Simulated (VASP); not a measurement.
A run of VASP 6.6.1 is set up as follows.

File INCAR:

```
  PREC = Accurate
  ENCUT = 520
  EDIFF = 1E-7
  ISMEAR = -1
  SIGMA = 0.1
  LREAL = False
  LASPH = True
  NELM = 60
  ALGO = Normal
  ISIF = 2
  LWAVE = False
  LCHARG = True
  GGA = PE
  LELF = True
  LVHAR = True
  NBANDS = 34
```

KPOINTS

```
Automatic mesh
0
Gamma
  5 5 5
```

The input POSCAR:

```
CeSb2Rh2
1.0
    0.0000000000      4.4566460000      0.0000000000
    4.4566460000      0.0000000000      0.0000000000
    2.2283230000      2.2283230000     -5.0536540000
Sb Ce Rh
2 1 2
Direct
    0.3750000000      0.3750000000      0.2500000000
    0.6250000000      0.6250000000      0.7500000000
    0.0000000000      0.0000000000      0.0000000000
    0.7500000000      0.2500000000      0.5000000000
    0.2500000000      0.7500000000      0.5000000000
```

Potentials or basis: VASP PAW PBE potentials, release 64 (Sb, Ce, Rh_pv).

Launch:

```bash
$ cat potpaw_PBE.64/Sb/POTCAR potpaw_PBE.64/Ce/POTCAR potpaw_PBE.64/Rh_pv/POTCAR > POTCAR
$ mpirun -np 1 vasp_std > vasp.out
```

Problem. Estimate the largest force.

Solution. 2.223 eV/Å.

Problem. What does it give for the band gap on the k mesh?

Solution. None (metal or under the smearing width).

Forces in eV/Å, atoms in the order of the input:
```
Sb   0.000  0.000 -2.223
Sb   0.000  0.000  2.223
Ce   0.000  0.000  0.000
Rh   0.000  0.000  0.000
Rh   0.000  0.000  0.000
```

Caveat: without U or exact exchange the f levels are misplaced, which can close gaps and shift moments and volumes; forces of over 1 eV/Å show positions far from the minimum, so gaps and moduli don't describe the material at rest. Spin polarisation is off, so any magnetic state and its effect on volume and gap are missing.

Cost: the PBE single point behind this (5 atoms in its input) took 2.4 min (wall time) on one MPI rank of Intel Xeon Platinum 8259CL (Skylake/Cascade Lake). The host was shared with other jobs, which can slow a run.
